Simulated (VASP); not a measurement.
These are LDA (Ceperley-Alder, Perdew-Zunger), VASP's LDA PAW potentials (set 64) (plane waves; VASP 6.6.1) values and carry that method's errors.

Input for VASP

### KPOINTS
```
k-points along high-symmetry lines
15
Line-mode
Reciprocal
  0.000000   0.000000   0.000000 ! GAMMA
  0.500000   0.000000   0.500000 ! X

  0.500000   0.000000   0.500000 ! X
  0.625000   0.250000   0.625000 ! U

  0.375000   0.375000   0.750000 ! K
  0.000000   0.000000   0.000000 ! GAMMA

  0.000000   0.000000   0.000000 ! GAMMA
  0.500000   0.500000   0.500000 ! L

  0.500000   0.500000   0.500000 ! L
  0.500000   0.250000   0.750000 ! W

  0.500000   0.250000   0.750000 ! W
  0.500000   0.000000   0.500000 ! X
```

### INCAR
```
ALGO  =  Normal
EDIFF  =  1E-7
ENCUT  =  520
ICHARG  =  11
ISMEAR  =  0
LASPH  =  .TRUE.
LCHARG  =  .FALSE.
LMAXMIX  =  4
LORBIT  =  11
LREAL  =  .FALSE.
LWAVE  =  .FALSE.
NELM  =  100
PREC  =  Accurate
SIGMA  =  0.05
SYSTEM  =  TiN
```

POSCAR:
```
TiN
2.9530350
  0.0000000000   0.7071066655   0.7071066655
  0.7071066655   0.0000000000   0.7071066655
  0.7071066655   0.7071066655   0.0000000000
Ti N
1 1
Direct
  0.0000000000   0.0000000000   0.0000000000
  0.5000000000   0.5000000000   0.5000000000
```

POTCAR, in this order: Ti_sv N (LDA.64 set). Program: vasp_std. Read from the step before: CHGCAR.

What VASP printed:

OSZICAR:
```
       N       E                     dE             d eps       ncg     rms          rms(c)
DAV:   1     0.133701095870E+03    0.13370E+03   -0.91866E+03  2168   0.173E+03
DAV:   2    -0.837991052462E+01   -0.14208E+03   -0.13636E+03  2308   0.413E+02
DAV:   3    -0.188064189273E+02   -0.10427E+02   -0.98079E+01  2896   0.104E+02
DAV:   4    -0.192828280354E+02   -0.47641E+00   -0.46024E+00  2888   0.180E+01
DAV:   5    -0.192933681152E+02   -0.10540E-01   -0.10499E-01  2836   0.261E+00
DAV:   6    -0.192936184630E+02   -0.25035E-03   -0.25031E-03  2768   0.320E-01
DAV:   7    -0.192936208162E+02   -0.23532E-05   -0.23547E-05  2940   0.317E-02
DAV:   8    -0.192936208599E+02   -0.43735E-07   -0.41937E-07  2056   0.344E-03
   1 F= -.19293621E+02 E0= -.19292022E+02  d E =-.319789E-02
```

File OUTCAR:
```
 val. band max:       11.1580356472   @ k =   0.0268   0.0268   0.0536

 cond. band min:      11.1827434656   @ k =   0.0357   0.0357   0.0357



 k-point     1 :       0.0000    0.0000    0.0000
  band No.  band energies     occupation
      1     -45.2578      2.00000
      2     -21.5759      2.00000
      3     -21.5759      2.00000
      4     -21.5759      2.00000
      5      -5.2922      2.00000
      6       9.7651      2.00000
      7       9.7651      2.00000
      8       9.7651      2.00000
      9      11.1348      1.54247
     10      11.1348      1.54247
     11      11.1348      1.54247
     12      12.4197      0.00000

 k-point     2 :       0.0357    0.0000    0.0357
  band No.  band energies     occupation
      1     -45.2557      2.00000
      2     -21.5859      2.00000
      3     -21.5791      2.00000
      4     -21.5791      2.00000
      5      -5.2554      2.00000
      6       9.4317      2.00000
      7       9.6501      2.00000
      8       9.6501      2.00000
      9      11.0916      1.95043
     10      11.2909      0.00024
     11      11.2909      0.00024
     12      12.4329      0.00000

 k-point     3 :       0.0714    0.0000    0.0714
  band No.  band energies     occupation
      1     -45.2495      2.00000
      2     -21.6151      2.00000
      3     -21.5884      2.00000
      4     -21.5884      2.00000
      5      -5.1483      2.00000
      6       8.7144      2.00000
      7       9.4049      2.00000
      8       9.4049      2.00000
      9      10.9666      2.00000
     10      11.6561      0.00000
     11      11.6561      0.00000
     12      12.4721      0.00000

 k-point     4 :       0.1071    0.0000    0.1071
  band No.  band energies     occupation
      1     -45.2396      2.00000
      2     -21.6613      2.00000
      3     -21.6033      2.00000
      4     -21.6033      2.00000
      5      -4.9804      2.00000
      6       7.9097      2.00000
      7       9.1434      2.00000
...
```

The density is held fixed in this step, so its total energy and stress have no physical meaning.

The compound is TiN in the rock salt structure. It was relaxed first. The electron count is odd and the run is not spin-polarised, which forces a metal.
